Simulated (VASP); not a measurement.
A 71-atom supercell of AlN (wurtzite) holds Zr on the Al site with a neighbouring N vacancy in charge state -1. Its energy is computed with the total moment held at 1 and at 3 μB, each at its own fixed geometry from PBE, with no relaxation under the hybrid. Method: HSE06 screened hybrid, VASP's PBE PAW potentials (set 64) (plane waves; VASP 6.6.1). Numerical set-up: PREC = Normal, LREAL = Auto, ISYM = 0, NELECT = 293.0, EDIFF = 1E-5, 400 eV cut-off, 1×1×1 Γ-centred mesh, Gaussian smearing of 0.050 eV, potentials Al N Zr_sv.

The cell is charged, with a uniform compensating background. The supercell is sampled at Γ alone, which is coarse: total energies, pressure and levels can be off, energies of defects by several tenths of an eV.

Question: Which spin state lies lower, and by how much?

Answer: The state with 1 μB lies lower, by 0.98 eV.

The cell is a supercell with a defect, built from AlN (wurtzite). The cell's shape comes from a PBE relaxation.
